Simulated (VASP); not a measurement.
Calculation: LDA (Ceperley-Alder, Perdew-Zunger), VASP's LDA PAW potentials (set 64) (plane waves; VASP).

VASP ran on this input.

File POSCAR:
```
CeAs
1
    0.0000000000     2.9116679020     2.9116679020
    2.9116679020     0.0000000000     2.9116679020
    2.9116679020     2.9116679020     0.0000000000
Ce As
1 1
Direct
  0.5000000000   0.5000000000   0.5000000000
  1.0000000000   0.0000000000   1.0000000000
```

INCAR:
```
SYSTEM = CeAs
PREC = Accurate
ENCUT = 400
EDIFF = 1E-6
NELM = 100
ALGO = Normal
LREAL = .FALSE.
LASPH = .TRUE.
ISMEAR = 1
SIGMA = 0.1
LMAXMIX = 6
LWAVE = .FALSE.
LCHARG = .FALSE.
IBRION = 2
ISIF = 3
NSW = 60
EDIFFG = -0.01
```

File KPOINTS:
```
kpoints
0
gamma
 10 10 10
0 0 0
```

POTCAR, in this order: Ce As (LDA.64 set). Program: vasp_std.

**Question.** What will the output report for the number of irreducible k-points (NKPTS), number of bands (NBANDS), largest plane-wave count, number of space-group operations, FFT grid (NGX, NGY, NGZ)?

**Answer.** 
- number of irreducible k-points (NKPTS): 47
- number of bands (NBANDS): 12
- largest plane-wave count: 934
- number of space-group operations: 48
- FFT grid (NGX, NGY, NGZ): 28 × 28 × 28

The structure comes from a computed database's CeAs entry (Fm-3m); how it stands against other phases isn't given here. It was relaxed first, which changed the volume by -12 %. The start is the result of an earlier pass. The run is not spin-polarised, so no magnetic state was tried. The electron count is odd and the run is not spin-polarised, which forces a metal.
